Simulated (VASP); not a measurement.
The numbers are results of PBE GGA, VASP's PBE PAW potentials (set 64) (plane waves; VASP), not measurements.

VASP ran on this input.

### POSCAR
```
C
1
    1.2339477470    -2.1372596941     0.0000000000
    1.2339477470     2.1372596941     0.0000000000
    0.0000000000     0.0000000000     7.9189249878
C
4
Direct
  0.0000000000   0.0000000000   0.2500000000
  0.0000000000   0.0000000000   0.7500000000
  0.3333330000   0.6666670000   0.2500000000
  0.6666670000   0.3333330000   0.7500000000
```

KPOINTS:
```
Automatic
0
gamma
 13 13 4
```

**INCAR**
```
! general
SYSTEM = C
PREC   = Accurate
ENCUT  = 520   ! plane-wave cut-off (eV)
LREAL  = .False.   ! projection in real space or not
LASPH  = .True.   ! aspherical one-centre terms

! electronic loop
EDIFF  = 1E-6   ! SCF stop (eV)
NELM   = 100   ! most electronic steps
ALGO   = Normal

! smearing
ISMEAR = 1   ! Methfessel-Paxton
SIGMA  = 0.1   ! width (eV)

! functional
GGA    = PE   ! PBE

! ions
IBRION = 2   ! conjugate gradients
NSW    = 60   ! most ionic steps
ISIF   = 3   ! ions, shape and volume
EDIFFG = -0.02   ! ionic stop

! output
LWAVE  = .False.
LCHARG = .False.
```

POTCAR, in this order: C (PBE.64 set). Program: vasp_std.

Without a dispersion term in the relaxation, distances and binding between the weakly bound layers, chains or molecules are unreliable, and so is what depends on them.

Question: Predict the energy per atom (σ→0).

Answer: 
The energy per atom (σ→0) comes out as -9.227 eV/atom.

### OSZICAR
```
...
DAV:  11    -0.369069491651E+02    0.35356E-06   -0.79881E-06  2088   0.230E-02
   1 F= -.36906949E+02 E0= -.36907015E+02  d E =-.369069E+02
       N       E                     dE             d eps       ncg     rms          rms(c)
DAV:   1    -0.369072119917E+02   -0.26247E-03   -0.67731E-03  1608   0.684E-01    0.519E-02
DAV:   2    -0.369070839745E+02    0.12802E-03   -0.15694E-04  1772   0.971E-02    0.293E-02
DAV:   3    -0.369070247052E+02    0.59269E-04   -0.18757E-04  1812   0.935E-02    0.895E-03
DAV:   4    -0.369070250201E+02   -0.31490E-06   -0.39498E-06  1680   0.164E-02
   2 F= -.36907025E+02 E0= -.36907091E+02  d E =-.758550E-04
```

The compound is C in the graphite structure. This run relaxes it. Symmetry was kept, so distortions that lower it aren't found. The start is the result of an earlier pass. The run stopped with a stress of about 0.22 GPa left along c, so the spacing between the layers isn't a settled PBE value.
